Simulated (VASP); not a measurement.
Here is the system:

```xyz
3
Lattice="0.0000 3.5102 3.5102 3.5102 0.0000 3.5102 3.5102 3.5102 0.0000" Properties=species:S:1:pos:R:3 pbc="T T T"
Sr     0.0000     0.0000     0.0000
Cl     1.7551     1.7551     1.7551
Cl     5.2653     5.2653     5.2653
```

These are TPSS meta-GGA, VASP's PBE PAW potentials (set 64) (plane waves; VASP) values and carry that method's errors. Run with 520 eV cut-off, 6×6×6 Γ-centred mesh, tetrahedra with Blöchl corrections, potentials Sr_sv Cl. The run held only 16 bands, filled ones included, so the upper part of the conduction-band density of states is incomplete, and its fall to zero at the top is where the computed bands end, not a real gap.

### Question
Tabulate the total density of states (states/eV per cell) against energy (eV; zero at the valence-band maximum or, without a gap, the Fermi level).

### Answer

```
E (eV) | DOS (states/eV)
    -9.91 |  0.00
    -9.67 |  0.00
    -9.43 |  0.00
    -9.19 |  0.00
    -8.95 |  0.00
    -8.71 |  0.00
    -8.47 |  0.00
    -8.23 |  0.00
    -7.99 |  0.00
    -7.75 |  0.00
    -7.51 |  0.00
    -7.27 |  0.00
    -7.03 |  0.00
    -6.79 |  0.00
    -6.55 |  0.00
    -6.31 |  0.00
    -6.07 |  0.00
    -5.83 |  0.00
    -5.59 |  0.00
    -5.35 |  0.00
    -5.11 |  0.00
    -4.87 |  0.00
    -4.63 |  0.00
    -4.39 |  0.00
    -4.15 |  0.00
    -3.91 |  0.00
    -3.67 |  0.00
    -3.43 |  0.00
    -3.19 |  0.00
    -2.95 |  0.00
    -2.71 |  0.02
    -2.47 | #### 1.50
    -2.23 | ####### 2.43
    -1.99 | ############################## 10.3
    -1.75 | ################## 6.04
    -1.51 | ################# 5.81
    -1.27 | # 0.26
    -1.03 | ################ 5.49
    -0.79 | ############### 5.03
    -0.55 | ################### 6.58
    -0.19 | ######## 2.80
     0.05 |  0.00
     0.29 |  0.00
     0.53 |  0.00
     0.77 |  0.00
     1.01 |  0.00
     1.25 |  0.00
     1.49 |  0.00
     1.73 |  0.00
     1.97 |  0.00
     2.21 |  0.00
     2.45 |  0.00
     2.69 |  0.00
     2.93 |  0.00
     3.17 |  0.00
     3.41 |  0.00
     3.65 |  0.00
     3.89 |  0.00
     4.13 |  0.00
     4.37 |  0.00
     4.61 |  0.00
     4.85 |  0.00
     5.09 |  0.00
     5.33 |  0.00
     5.57 |  0.00
     5.81 |  0.01
     6.05 | # 0.42
     6.29 | ##### 1.75
     6.53 | ############## 4.78
     6.77 | ######## 2.63
     7.01 | ######### 3.03
     7.25 | ############## 4.91
     7.49 | ################### 6.65
     7.73 | ######## 2.68
     7.97 | ######## 2.66
     8.21 | ########## 3.50
     8.45 | # 0.46
     8.69 |  0.06
     8.93 |  0.02
     9.17 |  0.00
```
Within 2 eV below the valence-band maximum the largest weight inside VASP's projection spheres is Cl p.

The compound is SrCl2 in the fluorite structure. It was relaxed first.
